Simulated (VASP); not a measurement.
# LaS2 (R-3m) in VASP: further runs

The runs below take LaS2 through relaxation of cell and atoms, relaxation of shape and atoms at fixed volume, with PBEsol.

Everything below comes from runs of VASP 6.6.1. Logs are shortened: lines on timing, memory, paths and dates and some standing lists are left out, and cuts for length are marked.

## Step 1: The cell of the first run

The typed cell holds 3 atoms: a = 4.761 Å, b = 4.761 Å, c = 4.761 Å, α = 59.94°, β = 59.94°, γ = 59.94°.

## Step 2: Relaxation of cell and atoms, PBEsol

File INCAR:

```
ALGO = Normal
EDIFF = 1E-6
EDIFFG = -0.01
ENCUT = 600
GGA = PS
IBRION = 2
ISIF = 3
ISMEAR = 0
LASPH = True
LCHARG = False
LREAL = False
LWAVE = False
NELM = 100
NSW = 50
PREC = Accurate
SIGMA = 0.05
```

File KPOINTS:

```
k-points
0
Gamma
  8 8 8
```

File POSCAR:

```
LaS2
1.0
    2.3782582526      1.3730880423      3.8888781158
   -2.3782582526      1.3730880423      3.8888781158
    0.0000000000     -2.7461760847      3.8888781158
La S
1 2
Direct
    0.0000000000      0.0000000000      0.0000000000
    0.2498612488      0.2498612488      0.2498612488
    0.7501387512      0.7501387512      0.7501387512
```

Potentials or basis: VASP PAW PBE potentials, release 64 (La, S).

Started as:

```bash
> cat potpaw_PBE.64/La/POTCAR potpaw_PBE.64/S/POTCAR > POTCAR
> mpirun -np 1 vasp_std > vasp.out
```

OUTCAR:

```text
EDIFF = 1E-6
   EDIFFG = -0.01
   ENCUT = 600
   GGA = PS
   IBRION = 2
   ISIF = 3
   ISMEAR = 0
   LASPH = True
   LREAL = False
   NELM = 100
   NSW = 50
   PREC = Accurate

 ion  position               nearest neighbor table
   1  0.000  0.000  0.000-   3 2.91   3 2.91   2 2.91   2 2.91   3 2.91   2 2.91   3 2.92   2 2.92

   2  0.250  0.250  0.250-   1 2.91   1 2.91   1 2.91   1 2.92
   3  0.750  0.750  0.750-   1 2.91   1 2.91   1 2.91   1 2.92

  LATTYP: Found a trigonal (rhomboedric) cell.
 ALAT       =     4.7607621331
 COS(alpha) =     0.5008913982

  Lattice vectors:

 A1 = (   2.3782582526,   1.3730880423,   3.8888781158)
 A2 = (  -2.3782582526,   1.3730880423,   3.8888781158)
 A3 = (   0.0000000000,  -2.7461760847,   3.8888781158)

Analysis of symmetry for initial positions (statically):
=====================================================================
 Subroutine PRICEL returns:
 Original cell was already a primitive cell.

 Routine SETGRP: Setting up the symmetry group for a
 trigonal (rhombohedral) supercell.

 Subroutine GETGRP returns: Found 12 space group operations
 (whereof 12 operations were pure point group operations)
 out of a pool of 12 trial point group operations.

The static configuration has the point symmetry D_3d.

Analysis of symmetry for dynamics (positions and initial velocities):
=====================================================================
 Subroutine PRICEL returns:
 Original cell was already a primitive cell.

 Routine SETGRP: Setting up the symmetry group for a
 trigonal (rhombohedral) supercell.

 Subroutine GETGRP returns: Found 12 space group operations
 (whereof 12 operations were pure point group operations)
 out of a pool of 12 trial point group operations.

The dynamic configuration has the point symmetry D_3d.

 Subroutine INISYM returns: Found 12 space group operations
 (whereof 12 operations are pure point group operations),
 and found     1 'primitive' translations

----------------------------------------------------------------------------------------

                                     Primitive cell

  volume of cell :      76.1961

  direct lattice vectors                    reciprocal lattice vectors
     2.378258253  1.373088042  3.888878116     0.210237891  0.121380903  0.085714523
    -2.378258253  1.373088042  3.888878116    -0.210237891  0.121380903  0.085714523
     0.000000000 -2.746176085  3.888878116     0.000000000 -0.242761806  0.085714523

  length of vectors
[... 94 lines left out ...]
   PSTRESS=    0.0 pullay stress
   NELECT =      23.0000    total number of electrons
   NUPDOWN=      -1.0000    fix difference up-down
   EMIN   =  10.00;   EMAX   =-10.00  energy-range for DOS
   EFERMI =   0.00;   METHOD = LEGACY
   ISMEAR =     0;   SIGMA  =   0.05  broadening in eV -4-tet -1-fermi 0-gaus
   EFERMI_NEDOS =   21; number of points for ismear=-14 and -15
   IALGO  =     38    algorithm
   IMIX   =      4    mixing-type and parameters
     AMIX     =   0.40;   BMIX     =  1.00
     AMIX_MAG =   1.60;   BMIX_MAG =  1.00
  volume/ion in A,a.u.               =      25.40       171.40
  Fermi-wavevector in a.u.,A,eV,Ry     =   1.098179  2.075257 16.408586  1.205997
  Thomas-Fermi vector in A             =   2.234552
   LORBIT       =      0    0 simple, 1 ext, 2 COOP (PROOUT), +10 PAW based schemes
   GGA     = PS    functional components
   LHFCALC =     F    Hartree Fock is set to
   AEXX    =    0.0000 exact exchange contribution
   IVDW    =     0    specifies the selected vdW correction
   LEPSILON=     F    determine dielectric tensor
   LRPA    =     F    only Hartree local field effects (RPA)
 conjugate gradient relaxation of ions
 non-spin polarized calculation
 Gauss-broadening in eV      SIGMA  =   0.05
  energy-cutoff  :      600.00
  volume of cell :       76.20
 maximum number of plane-waves:      2637
 NGX is ok and might be reduce to    40
   NGX = 19   NGY = 19   NGZ = 19

 number of electron      23.0000000 magnetization

 Free energy of the ion-electron system (eV)
  ---------------------------------------------------
  ext. energy  EPLUGINS =         0.00000000
  ---------------------------------------------------
  free energy    TOTEN  =       -18.72752984 eV

  energy without entropy =      -18.71995968  energy(sigma->0) =      -18.72374476

 E-fermi :   4.7854     XC(G=0):  -9.6030

 val. band max:        4.7798190323   @ k =  -0.2500   0.2500   0.1250
 cond. band min:       4.8035511242   @ k =  -0.2500   0.3750   0.1250
 fundamental gap:      0.0237320919
 Fermi energy:         4.7853675586

 k-point     1 :       0.0000    0.0000    0.0000
  band No.  band energies     occupation
      1     -26.2468      2.00000
      2      -9.9962      2.00000
      3      -9.9957      2.00000
      4      -9.9957      2.00000
      5      -7.1532      2.00000
      6      -5.4168      2.00000
      7       1.5797      2.00000
      8       1.5847      2.00000
      9       1.5847      2.00000
     10       4.8562      0.04528
     11       4.8562      0.04528
     12       4.8606      0.03325
     13       7.8452      0.00000
     14       7.8452      0.00000
[... 401 lines left out ...]
      2     -10.4235      2.00000
      3     -10.1012      2.00000
      4     -10.0268      2.00000
      5      -6.3699      2.00000
      6      -5.7222      2.00000
      7       1.9645      2.00000
      8       2.2106      2.00000
      9       3.0437      2.00000
     10       3.4384      2.00000
     11       3.7795      2.00000
     12       4.8369      0.14464
     13       8.3388      0.00000
     14       8.4408      0.00000
     15       8.5232      0.00000

 [... further k-points ...]
[... 5 lines left out ...]
  --------------------------------------------------------------------------------------
  -------------------------------------------------------------------------------------
  Total       -0.0008166     -0.0008166     -0.0137546      0.0000000      0.0000000      0.0000000
  in kB       -0.0171714     -0.0171714     -0.2892191      0.0000000      0.0000000      0.0000000
  external PRESSURE =      -0.1078540 kB  Pullay stress =       0.0000000 kB

 VOLUME and BASIS-vectors are now :
 -----------------------------------------------------------------------------
  energy-cutoff  :      600.00
  volume of cell :       76.20
      direct lattice vectors                 reciprocal lattice vectors
     2.378258253  1.373088042  3.888878116     0.210237891  0.121380903  0.085714523
    -2.378258253  1.373088042  3.888878116    -0.210237891  0.121380903  0.085714523
     0.000000000 -2.746176085  3.888878116     0.000000000 -0.242761806  0.085714523

 POSITION                                       TOTAL-FORCE (eV/Angst)
 -----------------------------------------------------------------------------------
      0.00000      0.00000      0.00000        -0.000000      0.000000     -0.000000
      0.00000     -0.00000      2.91504         0.000000     -0.000000      0.001233
      0.00000     -0.00000      8.75159         0.000000      0.000000     -0.001233
 -----------------------------------------------------------------------------------
    total drift:                               -0.000000     -0.000000      0.000000

  FREE ENERGIE OF THE ION-ELECTRON SYSTEM (eV)
  ---------------------------------------------------
  free  energy   TOTEN  =       -18.7275298353 eV

  energy  without entropy=      -18.7199596758  energy(sigma->0) =      -18.72374476

 reached required accuracy - stopping structural energy minimisation
```

OSZICAR:

```text
N       E                     dE             d eps       ncg     rms          rms(c)
DAV:   1     0.213371330171E+03    0.21337E+03   -0.94282E+03  1950   0.208E+03
DAV:   2     0.224310702272E+02   -0.19094E+03   -0.18846E+03  2851   0.282E+02
DAV:   3    -0.164049938005E+02   -0.38836E+02   -0.38428E+02  3276   0.149E+02
DAV:   4    -0.187455052387E+02   -0.23405E+01   -0.23061E+01  2901   0.352E+01
DAV:   5    -0.189335588552E+02   -0.18805E+00   -0.18614E+00  2964   0.115E+01    0.532E+00
DAV:   6    -0.187560059785E+02    0.17755E+00   -0.42355E-01  2751   0.403E+00    0.354E+00
DAV:   7    -0.187224965765E+02    0.33509E-01   -0.17084E-01  3308   0.300E+00    0.129E+00
DAV:   8    -0.187264211488E+02   -0.39246E-02   -0.30619E-02  3415   0.180E+00    0.255E-01
DAV:   9    -0.187265011748E+02   -0.80026E-04   -0.41559E-03  3525   0.782E-01    0.102E-01
DAV:  10    -0.187272992644E+02   -0.79809E-03   -0.18672E-03  2810   0.341E-01    0.575E-02
DAV:  11    -0.187274689459E+02   -0.16968E-03   -0.66864E-04  3840   0.214E-01    0.294E-02
DAV:  12    -0.187274991166E+02   -0.30171E-04   -0.62879E-05  3277   0.631E-02    0.202E-02
DAV:  13    -0.187275244880E+02   -0.25371E-04   -0.11483E-04  2895   0.784E-02    0.105E-02
DAV:  14    -0.187275292853E+02   -0.47973E-05   -0.37546E-05  3745   0.402E-02    0.568E-03
DAV:  15    -0.187275298353E+02   -0.55003E-06   -0.24417E-06  2967   0.125E-02
   1 F= -.18727530E+02 E0= -.18723745E+02  d E =-.187275E+02
```

Run time: 1.7 min. Hardware: 1 thread of Intel Xeon Platinum 8259CL at 2.50GHz (Skylake/Cascade Lake), shared host; peak memory 0.33 GiB.

Results:

```yaml
Free_energy: -18.7275 eV
Pressure_after_relaxing: 0.0 GPa
```

Final structure:
```xyz
3
Lattice="2.3783 1.3731 3.8889 -2.3783 1.3731 3.8889 0.0000 -2.7462 3.8889" Properties=species:S:1:pos:R:3 pbc="T T T"
La    0.0000    0.0000    0.0000
S     0.0000    0.0000    2.9150
S     0.0000    0.0000    8.7516
```

Caveat: the relaxation stopped at its first step, so nothing moved; the PAW data sets were made with another functional, which shifts forces and pressure a little; spin-orbit coupling is left out, which moves the levels of the heavy elements.

## Step 3: Relaxation of shape and atoms at fixed volume, PBEsol (volume scaled by 1.020)

File INCAR:

```
PREC     = Accurate       # precision mode
ENCUT    = 600            # plane-wave cutoff, eV
EDIFF    = 1E-6           # SCF threshold, eV
ISMEAR   = 0              # smearing method
SIGMA    = 0.05           # smearing width, eV
LREAL    = False          # projectors in reciprocal space
LASPH    = True           # aspherical terms in the spheres
NELM     = 80             # most SCF steps
ALGO     = Normal         # electronic algorithm
ISIF     = 4              # what is computed and relaxed
LWAVE    = False          # write WAVECAR
LCHARG   = False          # write CHGCAR
GGA      = PS             # functional
IBRION   = 2              # ionic algorithm
NSW      = 60             # ionic steps
EDIFFG   = -0.01          # ionic threshold
```

File KPOINTS:

```
Automatic mesh
0
Gamma
  8 8 8
```

File POSCAR:

```
LaS2
1.0
    2.3940087663      1.3821816056      3.9146330261
   -2.3940087663      1.3821816056      3.9146330261
    0.0000000000     -2.7643632113      3.9146330261
La S
1 2
Direct
    0.0000000000      0.0000000000      0.0000000000
    0.2498612488      0.2498612488      0.2498612488
    0.7501387512      0.7501387512      0.7501387512
```

Potentials or basis: VASP PAW PBE potentials, release 64 (La, S).

Started as:

```bash
> cat potpaw_PBE.64/La/POTCAR potpaw_PBE.64/S/POTCAR > POTCAR
> mpirun -np 1 vasp_std > vasp.out
```

It took 1.7 min on 1 thread of Intel Xeon Platinum 8259CL at 2.50GHz (Skylake/Cascade Lake), shared host; peak memory 0.32 GiB.

Results (log left out):

```yaml
Free_energy: -18.7215 eV
Pressure_after_relaxing: -1.3 GPa
```

Final structure:
```yaml
crystal:
  lattice:
    - [2.39401, 1.38218, 3.91463]
    - [-2.39401, 1.38218, 3.91463]
    - [0.00000, -2.76436, 3.91463]
  atoms:
    - { symbol: La, position: [0.00000, 0.00000, 0.00000] }
    - { symbol: S, position: [0.24986, 0.24986, 0.24986] }
    - { symbol: S, position: [0.75014, 0.75014, 0.75014] }
```

Levels at points of the mesh, in eV from the Fermi level:
| k point | band 10 | band 11 | band 12 | band 13 | band 14 | band 15 |
| --- | --- | --- | --- | --- | --- | --- |
| (0.00, 0.00, 0.00) | 0.08 | 0.08 | 0.08 | 3.08 | 3.08 | 3.85 |
| (0.50, 0.00, 0.00) | -1.34 | -0.85 | -0.84 | 3.45 | 3.72 | 3.72 |
| (0.50, 0.50, 0.00) | -0.38 | -0.37 | 0.43 | 3.26 | 3.46 | 3.69 |
| (0.50, 0.50, 0.50) | -1.34 | -0.85 | -0.85 | 3.45 | 3.72 | 3.72 |

Caveat: the relaxation stopped at its first step, so nothing moved; the PAW data sets were made with another functional, which shifts forces and pressure a little; spin-orbit coupling is left out, which moves the levels of the heavy elements.
